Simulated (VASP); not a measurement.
MoSeS: computed properties

Method: PBEsol GGA, VASP's PBE PAW potentials (set 64) (plane waves; VASP).

```yaml
space_group: P3m1 (156)
cell: a = 3.200 Å, b = 3.200 Å, c = 16.413 Å, α = 90.00°, β = 90.00°, γ = 120.00°
band gap (over mesh and band path): 0.92 eV
smallest direct gap (over mesh and band path): 0.92 eV
band_edge_character_without_spin_orbit_coupling: direct, K to K
band_gap_with_spin_orbit_coupling: 0.83 eV
```

```xyz
6
Lattice="3.2000 0.0000 0.0000 -1.6000 2.7713 0.0000 0.0000 0.0000 16.4132" Properties=species:S:1:pos:R:3 pbc="T T T"
Mo     0.0000     1.8475     1.7900
Mo     1.6000     0.9238     8.0884
Se     0.0000     1.8475     9.7793
Se     0.0000     1.8475     6.3956
S      1.6000     0.9238     0.2518
S      1.6000     0.9238     3.3305
```

The cell holds vacuum, so volume and density refer to the whole cell. The vacuum is narrow, and the cell's length c includes it, so c is no property of the material.

The sheet is a bilayer of one MoS2 layer and one MoSe2 layer, not a single mixed or Janus layer, and the gap is that of the stack. It was built from a database entry that may be metastable or hypothetical.
